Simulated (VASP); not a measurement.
OSZICAR of a VASP run on GeO₂ (space group P4_2/mnm):

OSZICAR:
```
       N       E                     dE             d eps       ncg     rms          rms(c)
DAV:   1     0.508436458679E+03    0.50844E+03   -0.23029E+04  5013   0.393E+03
DAV:   2     0.339773195998E+02   -0.47446E+03   -0.45714E+03  4100   0.826E+02
DAV:   3    -0.400500120367E+02   -0.74027E+02   -0.73293E+02  4329   0.208E+02
DAV:   4    -0.436180134095E+02   -0.35680E+01   -0.35590E+01  4329   0.539E+01
DAV:   5    -0.437074488528E+02   -0.89435E-01   -0.89400E-01  4509   0.842E+00    0.146E+01
DAV:   6    -0.383956850552E+02    0.53118E+01   -0.17942E+01  5982   0.879E+01    0.477E+00
DAV:   7    -0.384443660598E+02   -0.48681E-01   -0.16932E+00  4371   0.764E+00    0.283E+00
DAV:   8    -0.384237459325E+02    0.20620E-01   -0.19334E-01  5398   0.663E+00    0.576E-01
DAV:   9    -0.384157985891E+02    0.79473E-02   -0.46724E-02  5701   0.377E+00    0.153E-01
DAV:  10    -0.384161569128E+02   -0.35832E-03   -0.32128E-03  5200   0.531E-01    0.768E-02
DAV:  11    -0.384161894130E+02   -0.32500E-04   -0.21706E-04  5251   0.275E-01    0.201E-02
DAV:  12    -0.384161900824E+02   -0.66941E-06   -0.21597E-05  5443   0.105E-01    0.331E-03
DAV:  13    -0.384161903133E+02   -0.23082E-06   -0.55807E-06  4802   0.178E-02
   1 F= -.38416190E+02 E0= -.38416190E+02  d E =-.332670E-10
```

Which electronic solver shows in the log?

It is blocked Davidson (ALGO = Normal, or the opening steps of other solvers). The INCAR had ALGO = Normal.

Can the final energy be trusted as converged?

The run converged. It stopped with EDIFF = 1E-6, NELM = 100 (PBE GGA, plane waves, VASP's PBE PAW potentials (set 64)).

The structure comes from a computed database's GeO2 entry; how it stands against other phases isn't given here. The cell was not relaxed at this level.
